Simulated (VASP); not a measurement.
# LaGaP3 (P1) in VASP: single point with r2SCAN

Aim: the single point of LaGaP3 with r2SCAN.

Everything below comes from runs of VASP 6.6.1. Logs are shortened: lines on timing, memory, paths and dates and some standing lists are left out, and cuts for length are marked.

## (1) The structure

The typed cell holds 5 atoms: a = 4.358 Å, b = 4.451 Å, c = 4.388 Å, α = 88.51°, β = 89.35°, γ = 92.74°.

The cell was built by a generator and needn't be a form met in nature.

## (2) Single point, r2SCAN

Contents of POSCAR:

```
LaGaP3
1.0
    4.3566660000     -0.1055900000      0.0254140000
   -0.1055900000      4.4491660000      0.0577430000
    0.0254140000      0.0577430000      4.3874230000
P Ga La
3 1 1
Direct
    0.5189120000      0.0612690000      0.0226070000
    0.9653010000      0.5295840000      0.0045090000
    0.0017260000      0.9874230000      0.5202160000
    0.0047570000      0.9980650000      0.9864170000
    0.5292570000      0.4810730000      0.4810330000
```

Contents of INCAR.step1:

```
SYSTEM = LaGaP3
PREC = Accurate
ENCUT = 520
ISMEAR = -5
SIGMA = 0.1
LREAL = .FALSE.
LASPH = .TRUE.
NELM = 100
LMAXMIX = 6
NBANDS = 28
GGA = PE
ALGO = Normal
EDIFF = 1E-4
LWAVE = .TRUE.
LCHARG = .FALSE.
```

Contents of INCAR.step2:

```
SYSTEM = LaGaP3
PREC = Accurate
ENCUT = 520
EDIFF = 1E-6
ISMEAR = -1
SIGMA = 0.1
LREAL = .FALSE.
LASPH = .TRUE.
NELM = 100
ALGO = Normal
ISIF = 2
LWAVE = .FALSE.
LCHARG = .FALSE.
LMAXMIX = 6
METAGGA = R2SCAN
LMIXTAU = .TRUE.
LORBIT = 10
NBANDS = 28
ISTART = 1
```

Contents of KPOINTS:

```
Automatic mesh
0
Gamma
  4 4 4
  0 0.5 0.5
```

Potentials or basis: VASP PAW PBE potentials, release 64 (P, Ga_d, La).

Launch:

```
cat potpaw_PBE.64/P/POTCAR potpaw_PBE.64/Ga_d/POTCAR potpaw_PBE.64/La/POTCAR > POTCAR
cp INCAR.step1 INCAR
mpirun -np 1 vasp_std > vasp.out
cp INCAR.step2 INCAR
mpirun -np 1 vasp_std > vasp.out
```

OUTCAR:

```text
SYSTEM = LaGaP3
   PREC = Accurate
   ENCUT = 520
   EDIFF = 1E-6
   ISMEAR = -1
   LREAL = .FALSE.
   LASPH = .TRUE.
   NELM = 100
   ISIF = 2
   METAGGA = R2SCAN
   LORBIT = 10
   ISTART = 1

 ion  position               nearest neighbor table
   1  0.519  0.061  0.023-   4 2.15   4 2.25   5 2.78   2 2.78   5 2.98   5 3.23
   2  0.965  0.530  0.005-   4 2.08   4 2.38   1 2.78   5 2.81   3 2.90   5 3.00   5 3.26
   3  0.002  0.987  0.520-   4 2.05   4 2.34   2 2.90   5 2.99   5 3.09   5 3.10   5 3.30
   4  0.005  0.998  0.986-   3 2.05   2 2.08   1 2.15   1 2.25   3 2.34   2 2.38
   5  0.529  0.481  0.481-   1 2.78   2 2.81   1 2.98   3 2.99   2 3.00   3 3.09   3 3.10   1 3.23
                             2 3.26   3 3.30

  LATTYP: Found a triclinic cell.
 ALAT       =     4.3580194762
 B/A-ratio  =     1.4270628139
 C/A-ratio  =     1.7847208309
 COS(alpha) =     0.0033003914
 COS(beta)  =     0.5813234874
 COS(gamma) =     0.7087141448

  Lattice vectors:

 A1 = (   4.3566660000,  -0.1055900000,   0.0254140000)
 A2 = (   4.3820800000,  -0.0478470000,   4.4128370000)
 A3 = (   4.4368420000,  -4.6124990000,  -4.4197520000)

Analysis of symmetry for initial positions (statically):
=====================================================================
 Subroutine PRICEL returns:
 Original cell was already a primitive cell.

 Routine SETGRP: Setting up the symmetry group for a
 triclinic supercell.

 Subroutine GETGRP returns: Found  1 space group operations
 (whereof  1 operations were pure point group operations)
 out of a pool of  2 trial point group operations.

The static configuration has the point symmetry C_1 .

Analysis of symmetry for dynamics (positions and initial velocities):
=====================================================================
 Subroutine PRICEL returns:
 Original cell was already a primitive cell.

 Routine SETGRP: Setting up the symmetry group for a
 triclinic supercell.

 Subroutine GETGRP returns: Found  1 space group operations
 (whereof  1 operations were pure point group operations)
 out of a pool of  2 trial point group operations.

The dynamic configuration has the point symmetry C_1 .

 Subroutine INISYM returns: Found  1 space group operations
 (whereof  1 operations are pure point group operations),
 and found     1 'primitive' translations

[... 106 lines left out ...]
   ISIF   =      2    stress and relaxation
   ISYM   =      2    0-nonsym 1-usesym 2-fastsym
   POTIM  = 0.5000    time-step for ionic-motion
   TEBEG  =    0.0;   TEEND  =   0.0 temperature during run
   PSTRESS=    0.0 pullay stress
   NELECT =      39.0000    total number of electrons
   NUPDOWN=      -1.0000    fix difference up-down
   EMIN   =  10.00;   EMAX   =-10.00  energy-range for DOS
   EFERMI =   0.00;   METHOD = LEGACY
   ISMEAR =    -1;   SIGMA  =   0.10  broadening in eV -4-tet -1-fermi 0-gaus
   EFERMI_NEDOS =   21; number of points for ismear=-14 and -15
   IALGO  =     38    algorithm
   IMIX   =      4    mixing-type and parameters
     AMIX     =   0.40;   BMIX     =  1.00
     AMIX_MAG =   1.60;   BMIX_MAG =  1.00
  volume/ion in A,a.u.               =      17.00       114.69
  Fermi-wavevector in a.u.,A,eV,Ry     =   1.262784  2.386316 21.696165  1.594623
  Thomas-Fermi vector in A             =   2.396174
   LORBIT       =     10    0 simple, 1 ext, 2 COOP (PROOUT), +10 PAW based schemes
   METAGGA = R2SCAN    functional components
   LHFCALC =     F    Hartree Fock is set to
   AEXX    =    0.0000 exact exchange contribution
   IVDW    =     0    specifies the selected vdW correction
   LEPSILON=     F    determine dielectric tensor
   LRPA    =     F    only Hartree local field effects (RPA)
 non-spin polarized calculation
  energy-cutoff  :      520.00
  volume of cell :       84.98
 maximum number of plane-waves:      2303
   NGX = 17   NGY = 17   NGZ = 17

 number of electron      38.9999993 magnetization

 Free energy of the ion-electron system (eV)
  ---------------------------------------------------
  ext. energy  EPLUGINS =         0.00000000
  ---------------------------------------------------
  free energy    TOTEN  =       -66.93147690 eV

  energy without entropy =      -66.86540774  energy(sigma->0) =      -66.89844232

 E-fermi :   9.6260     XC(G=0): -11.9808

 val. band max:        9.5540453265   @ k =   0.0000  -0.3750   0.1250
 cond. band min:       9.6618772931   @ k =   0.2500  -0.1250   0.1250
 fundamental gap:      0.1078319666
 Fermi energy:         9.6260416440

 k-point     1 :       0.0000    0.1250    0.1250
  band No.  band energies     occupation
      1     -23.5861      2.00000
      2      -7.3770      2.00000
      3      -7.1946      2.00000
      4      -7.0423      2.00000
      5      -6.9753      2.00000
      6      -6.8978      2.00000
[... 733 lines left out ...]
     27      13.0470      0.00000
     28      13.1280      0.00000

 [... further k-points ...]
[... 5 lines left out ...]
  --------------------------------------------------------------------------------------
  -------------------------------------------------------------------------------------
  Total       13.9310942     17.0547731     20.4997691     -0.5551272      1.4840345     -0.8013551
  in kB      262.6599175    321.5544471    386.5071589    -10.4664903     27.9803139    -15.1089263
  external PRESSURE =     323.5738411 kB  Pullay stress =       0.0000000 kB

 VOLUME and BASIS-vectors are now :
 -----------------------------------------------------------------------------
  energy-cutoff  :      520.00
  volume of cell :       84.98
      direct lattice vectors                 reciprocal lattice vectors
     4.356666000 -0.105590000  0.025414000     0.229674046  0.005468948 -0.001402356
    -0.105590000  4.449166000  0.057743000     0.005468948  0.224929848 -0.002991987
     0.025414000  0.057743000  4.387423000    -0.001402356 -0.002991987  0.227971729

 POSITION                                       TOTAL-FORCE (eV/Angst)
 -----------------------------------------------------------------------------------
      2.25483      0.21911      0.11591        -1.294396     -0.110211      0.005569
      4.14969      2.25454      0.07489         0.619754     -3.404452     -0.243326
     -0.08352      4.42307      2.33947         0.209987      0.028878     -3.757308
     -0.05959      4.49701      4.38558         1.748750      2.603192      3.023635
      2.26722      2.11227      2.15172        -1.284094      0.882591      0.971429
 -----------------------------------------------------------------------------------
    total drift:                                0.000816     -0.010027     -0.001499

  FREE ENERGIE OF THE ION-ELECTRON SYSTEM (eV)
  ---------------------------------------------------
  free  energy   TOTEN  =       -66.9314768959 eV

  energy  without entropy=      -66.8654077359  energy(sigma->0) =      -66.89844232

 total charge

# of ion       s       p       d       f       tot
--------------------------------------------------
    1        1.095   1.501   0.000   0.000   2.596
    2        1.094   1.510   0.000   0.000   2.604
    3        1.094   1.516   0.000   0.000   2.610
    4        0.937   1.170  10.239   0.000  12.346
    5        1.992   5.654   0.774   0.224   8.643
--------------------------------------------------
tot          6.212  11.351  11.013   0.224  28.799
```

OSZICAR.step1:

```text
N       E                     dE             d eps       ncg     rms          rms(c)
DAV:   1     0.315475344293E+03    0.31548E+03   -0.16405E+04  1928   0.205E+03
DAV:   2     0.336813428668E+02   -0.28179E+03   -0.26272E+03  1948   0.377E+02
DAV:   3    -0.181411315823E+02   -0.51822E+02   -0.48929E+02  2352   0.151E+02
DAV:   4    -0.225336621199E+02   -0.43925E+01   -0.43114E+01  3316   0.412E+01
DAV:   5    -0.227217166705E+02   -0.18805E+00   -0.18440E+00  2700   0.660E+00    0.904E+00
DAV:   6    -0.223822428262E+02    0.33947E+00   -0.11363E+00  3312   0.181E+01    0.533E+00
DAV:   7    -0.223384264064E+02    0.43816E-01   -0.44920E-01  2976   0.440E+00    0.177E+00
DAV:   8    -0.223391938841E+02   -0.76748E-03   -0.57177E-02  3112   0.273E+00    0.605E-01
DAV:   9    -0.223389414505E+02    0.25243E-03   -0.61928E-03  3016   0.119E+00    0.161E-01
DAV:  10    -0.223387127232E+02    0.22873E-03   -0.14716E-03  3240   0.465E-01    0.632E-02
DAV:  11    -0.223387344525E+02   -0.21729E-04   -0.12532E-04  2024   0.125E-01
   1 F= -.22338734E+02 E0= -.22338734E+02  d E =0.000000E+00
```

It took 3.9 min on 1 thread of Intel Xeon Platinum 8488C (Sapphire Rapids), shared host; peak memory 0.26 GiB.

Results:

```
Free energy                                           : -66.9315 eV
Pressure                                              : 32.4 GPa
Largest force                                         : 4.356 eV/Å
Band gap on the k mesh                                : none (metal or under the smearing width)
Valence electrons inside the program's atomic spheres : P 2.60, 2.61; Ga 12.35; La 8.64
```

Forces on the atoms (eV/Å):
```
P   -1.294 -0.110  0.006
P    0.620 -3.404 -0.243
P    0.210  0.029 -3.757
Ga   1.749  2.603  3.024
La  -1.284  0.883  0.971
```

Caveat: the k mesh is coarse (spacing up to 0.36 Å⁻¹), so the values aren't converged; the pressure on the cell as given is tens of GPa; the PAW data sets were made with another functional, which shifts forces and pressure a little.
